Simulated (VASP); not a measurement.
OSZICAR of a VASP run on MoS$_{2}$ (2H layered):

**OSZICAR**
```
       N       E                     dE             d eps       ncg     rms          rms(c)
DAV:   1     0.464641644422E+03    0.46464E+03   -0.29613E+04  1400   0.158E+03
DAV:   2    -0.568031783085E+01   -0.47032E+03   -0.45985E+03  1567   0.391E+02
DAV:   3    -0.309681774945E+02   -0.25288E+02   -0.25149E+02  1587   0.794E+01
DAV:   4    -0.315446055510E+02   -0.57643E+00   -0.57456E+00  1515   0.118E+01
DAV:   5    -0.315628544410E+02   -0.18249E-01   -0.18243E-01  1559   0.205E+00    0.277E+01
DAV:   6    -0.290249427763E+02    0.25379E+01   -0.37953E+01  1363   0.293E+01    0.142E+01
DAV:   7    -0.280146342392E+02    0.10103E+01   -0.13640E+01  1413   0.189E+01    0.699E+00
DAV:   8    -0.277952626914E+02    0.21937E+00   -0.13282E+00  1685   0.630E+00    0.300E+00
DAV:   9    -0.278149163719E+02   -0.19654E-01   -0.21284E-01  1641   0.214E+00    0.147E+00
DAV:  10    -0.278036623783E+02    0.11254E-01   -0.10963E-01  1596   0.166E+00    0.420E-01
DAV:  11    -0.278034039394E+02    0.25844E-03   -0.48560E-03  1522   0.396E-01    0.272E-01
DAV:  12    -0.278030343304E+02    0.36961E-03   -0.18808E-03  1605   0.211E-01    0.927E-02
DAV:  13    -0.278030229883E+02    0.11342E-04   -0.25525E-04  1597   0.807E-02    0.101E-02
DAV:  14    -0.278030258249E+02   -0.28366E-05   -0.14089E-05  1531   0.192E-02    0.147E-02
DAV:  15    -0.278030261237E+02   -0.29877E-06   -0.10977E-06  1425   0.618E-03    0.352E-03
DAV:  16    -0.278030257567E+02    0.36692E-06   -0.28348E-07  1236   0.369E-03    0.119E-03
DAV:  17    -0.278030258160E+02   -0.59218E-07   -0.35951E-08   949   0.105E-03
   1 F= -.27803026E+02 E0= -.27803026E+02  d E =-.278030E+02
       N       E                     dE             d eps       ncg     rms          rms(c)
DAV:   1    -0.278138527083E+02   -0.10827E-01   -0.18093E+00  1240   0.568E+00    0.111E+00
DAV:   2    -0.278212574439E+02   -0.74047E-02   -0.98078E-02  1514   0.135E+00    0.422E-01
DAV:   3    -0.278205914190E+02    0.66602E-03   -0.63280E-03  1619   0.434E-01    0.351E-01
DAV:   4    -0.278203334030E+02    0.25802E-03   -0.22208E-03  1579   0.235E-01    0.167E-01
DAV:   5    -0.278202616814E+02    0.71722E-04   -0.57514E-04  1606   0.125E-01    0.227E-02
DAV:   6    -0.278202545534E+02    0.71281E-05   -0.62309E-05  1466   0.384E-02    0.357E-02
DAV:   7    -0.278202538732E+02    0.68017E-06   -0.70126E-06  1459   0.123E-02    0.203E-02
DAV:   8    -0.278202536477E+02    0.22546E-06   -0.16196E-06  1392   0.668E-03    0.562E-03
DAV:   9    -0.278202535750E+02    0.72702E-07   -0.15040E-07   978   0.239E-03
   2 F= -.27820254E+02 E0= -.27820254E+02  d E =-.172278E-01
       N       E                     dE             d eps       ncg     rms          rms(c)
DAV:   1    -0.278202775487E+02   -0.23901E-04   -0.46163E-03  1296   0.285E-01    0.601E-02
DAV:   2    -0.278202947164E+02   -0.17168E-04   -0.23976E-04  1521   0.676E-02    0.211E-02
DAV:   3    -0.278202925885E+02    0.21279E-05   -0.11326E-05  1583   0.189E-02    0.172E-02
DAV:   4    -0.278202920844E+02    0.50408E-06   -0.55034E-06  1578   0.118E-02    0.705E-03
DAV:   5    -0.278202914569E+02    0.62756E-06   -0.22182E-06  1559   0.755E-03    0.112E-03
DAV:   6    -0.278202914405E+02    0.16409E-07   -0.18955E-07   978   0.230E-03
   3 F= -.27820291E+02 E0= -.27820291E+02  d E =-.172656E-01
       N       E                     dE             d eps       ncg     rms          rms(c)
DAV:   1    -0.278560483695E+02   -0.35757E-01   -0.17336E+00  1240   0.831E+00    0.137E+00
DAV:   2    -0.278353861081E+02    0.20662E-01   -0.14512E-01  1440   0.213E+00    0.796E-01
DAV:   3    -0.278299703559E+02    0.54158E-02   -0.20021E-02  1500   0.775E-01    0.269E-01
DAV:   4    -0.278282225492E+02    0.17478E-02   -0.72916E-03  1440   0.429E-01    0.218E-01
DAV:   5    -0.278280778116E+02    0.14474E-03   -0.74895E-04  1472   0.143E-01    0.377E-02
DAV:   6    -0.278280766039E+02    0.12077E-05   -0.16551E-04  1606   0.620E-02    0.325E-02
DAV:   7    -0.278280769479E+02   -0.34399E-06   -0.24355E-05  1618   0.275E-02    0.136E-02
DAV:   8    -0.278280772799E+02   -0.33201E-06   -0.42989E-06  1444   0.121E-02    0.352E-03
DAV:   9    -0.278280773291E+02   -0.49246E-07   -0.40361E-07  1276   0.365E-03
   4 F= -.27828077E+02 E0= -.27828077E+02  d E =-.778589E-02
       N       E                     dE             d eps       ncg     rms          rms(c)
DAV:   1    -0.278514618561E+02   -0.23385E-01   -0.13251E+00  1240   0.727E+00    0.120E+00
DAV:   2    -0.278357536532E+02    0.15708E-01   -0.11045E-01  1448   0.185E+00    0.693E-01
DAV:   3    -0.278316330408E+02    0.41206E-02   -0.15532E-02  1515   0.677E-01    0.234E-01
DAV:   4    -0.278303126410E+02    0.13204E-02   -0.55919E-03  1441   0.375E-01    0.192E-01
DAV:   5    -0.278301934593E+02    0.11918E-03   -0.60766E-04  1504   0.129E-01    0.319E-02
DAV:   6    -0.278301938215E+02   -0.36223E-06   -0.11703E-04  1620   0.526E-02    0.275E-02
DAV:   7    -0.278301942489E+02   -0.42744E-06   -0.17090E-05  1596   0.232E-02    0.117E-02
DAV:   8    -0.278301945387E+02   -0.28979E-06   -0.32844E-06  1494   0.104E-02    0.289E-03
DAV:   9    -0.278301945610E+02   -0.22263E-07   -0.29198E-07  1217   0.315E-03
   5 F= -.27830195E+02 E0= -.27830195E+02  d E =-.990312E-02
```

Task: Which electronic solver shows in the log?

Result: It is blocked Davidson (ALGO = Normal, or the opening steps of other solvers). The INCAR had ALGO = Normal.

Task: Can the final energy be trusted as converged?

Result: The calculation finished and met its thresholds. It stopped with EDIFF = 1E-7, NELM = 100, NSW = 30 and EDIFFG = -0.01 after 5 ionic steps (vdW-DF2, plane waves, VASP's PBE PAW potentials (set 64)).

The compound is MoS2 in the 2H layered structure. This cell is one point of a volume scan, at 0.97 of the reference volume. Symmetry was kept, so distortions that lower it aren't found.
